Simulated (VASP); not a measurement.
Calculation: PBE GGA, VASP's PBE PAW potentials (set 64) (plane waves; VASP).

The input files of a VASP run:

### INCAR
```
EDIFF = 1E-6   # SCF stop (eV)
NUPDOWN = 2
SIGMA = 0.05   # width (eV)
LWAVE = .False.
ALGO = Fast
LCHARG = .False.
LASPH = .True.   # aspherical one-centre terms
GGA = PE
LHYPERFINE = .True.
LORBIT = 11   # lm-projected
NELECT = 254.0
ISPIN = 2   # spin-polarised
NELM = 100   # most electronic steps
NELMIN = 4
MAGMOM = 63*0.0317
PREC = Normal
ISYM = 0
LREAL = Auto   # projection in real space or not
SYSTEM = Mg31FO31
ISMEAR = 0   # Gaussian
ENCUT = 400   # plane-wave cut-off (eV)
```

**POSCAR**
```
Mg31FO31
8.4869590
  1.0000000019   0.0000000000   0.0000000000
  0.0000000000   1.0000000019   0.0000000000
  0.0000000000   0.0000000000   1.0000000019
Mg O F
31 31 1
Cart
  0.5001160438   0.0001518531   0.9973590329
  0.7443674547   0.2557809013   0.9997603882
  0.7506375245   0.0000210264   0.2490966882
  0.0001578208   0.9999371020   0.9993691119
  0.2562839486   0.2559419116   0.0002412075
  0.7441037680   0.7439021584   0.9997861143
  0.2493699986   0.9999239458   0.2493934748
  0.5001059506   0.2434077215   0.2449687076
  0.7568227670   0.4998202026   0.2441990970
  0.4999723709   0.9999303627   0.5022650909
  0.7492604553   0.2508822771   0.5001048189
  0.7495560849   0.9998494929   0.7506025852
  0.0002865526   0.4997760634   0.9970096687
  0.2560535135   0.7439843016   0.0002339009
  0.0001455542   0.2491882182   0.2491847631
  0.2432126418   0.5000043910   0.2448060989
  0.4999897581   0.7566610963   0.2446368501
  0.9999837749   0.9999143854   0.5007360446
  0.2508652716   0.2508646075   0.5003333808
  0.4999778028   0.5001313837   0.5059814521
  0.7490874621   0.7489809265   0.4999662327
  0.2505641555   0.9999966364   0.7509105532
  0.5001589801   0.2552278304   0.7568539922
  0.7449107375   0.4999603771   0.7566260404
  0.9998764533   0.7506102309   0.2490850188
  0.9999910532   0.4999998596   0.5020447366
  0.2508250565   0.7491207471   0.5002928448
  0.0002325559   0.2503196758   0.7507097952
  0.2553611097   0.4999375940   0.7569243091
  0.4999946387   0.7447647572   0.7570707273
  0.0001066531   0.7494869165   0.7507683397
  0.7472663528   0.2528922174   0.2494740913
  0.0000576571   0.4998875629   0.2520813890
  0.0000939883   0.2499649093   0.4993509684
  0.2529340233   0.2528408620   0.2497378810
  0.7470502814   0.7468434127   0.2492656302
  0.9999455853   0.9999194799   0.2505548691
  0.5000244767   0.2516273714   0.4965700545
  0.7484454059   0.4999504469   0.4961882403
  0.9999375897   0.7499262154   0.4992849324
  0.7493107386   0.2507554582   0.7501838638
  0.0001911110   0.4999178072   0.7476292750
  0.0002110301   0.2482670665   0.0004873466
  0.2528454624   0.7471553024   0.2496269448
  0.5000786301   0.0000275670   0.2523314616
  0.2515158783   0.5000574032   0.4966006699
  0.4999804479   0.7484600766   0.4964851900
  0.7499494649   0.9998935085   0.4991972895
  0.2510428926   0.2508430356   0.7504737875
  0.5001147011   0.5000243796   0.7396314476
  0.7491464712   0.7490593089   0.7502333983
  0.0001213542   0.9998921070   0.7495066408
  0.5003243214   0.2368146046   0.0020553899
  0.7637217376   0.4998638906   0.0014732303
  0.0001924249   0.7515370040   0.0005409985
  0.2500312322   0.9999206790   0.4994823350
  0.2509519789   0.7491658553   0.7505134599
  0.5000361811   0.0000856982   0.7478789452
  0.2368390557   0.4998745344   0.0020269591
  0.5000388473   0.7634868546   0.0019732074
  0.7516612823   0.9999188556   0.0004763664
  0.2486289030   0.0001892953   0.0008010457
  0.4996756336   0.4999983401   0.2625636787
```

### KPOINTS
```
Automatic mesh
0
Gamma
1 1 1
0 0 0
```

POTCAR, in this order: Mg O F (PBE.64 set). Program: vasp_gam. Read from the step before: WAVECAR.

At this cut-off the stress carries a Pulay error, which pulls relaxed volumes low. The cell is charged, with a uniform compensating background, so its energy and pressure also depend on where the zero of the average potential is set.  The supercell is sampled at Γ alone, which is coarse: total energies, pressure and levels can be off, energies of defects by several tenths of an eV.

Question: Predict the energy per atom (σ→0) and pressure.

Answer: 
| Item | Result |
|---|---|
| energy per atom (σ→0) | -5.944 eV/atom |
| pressure | -6.48 GPa |

OSZICAR:
```
       N       E                     dE             d eps       ncg     rms          rms(c)
DAV:   1    -0.374460779199E+03   -0.37446E+03   -0.27338E-04   904   0.280E-02    0.753E-02
RMM:   2    -0.374460817424E+03   -0.38225E-04   -0.49033E-04   738   0.367E-02    0.164E-01
RMM:   3    -0.374460734505E+03    0.82919E-04   -0.18030E-04   641   0.273E-02    0.338E-02
RMM:   4    -0.374460743306E+03   -0.88001E-05   -0.42399E-05   661   0.129E-02    0.474E-03
RMM:   5    -0.374460747922E+03   -0.46163E-05   -0.64352E-06   555   0.526E-03    0.313E-03
RMM:   6    -0.374460748276E+03   -0.35397E-06   -0.18191E-06   409   0.213E-03
   1 F= -.37446075E+03 E0= -.37444063E+03  d E =-.402320E-01  mag=     2.0000
```

The cell is a supercell with a defect, built from MgO (rock salt): F_O-vac_Mg, charge +1.
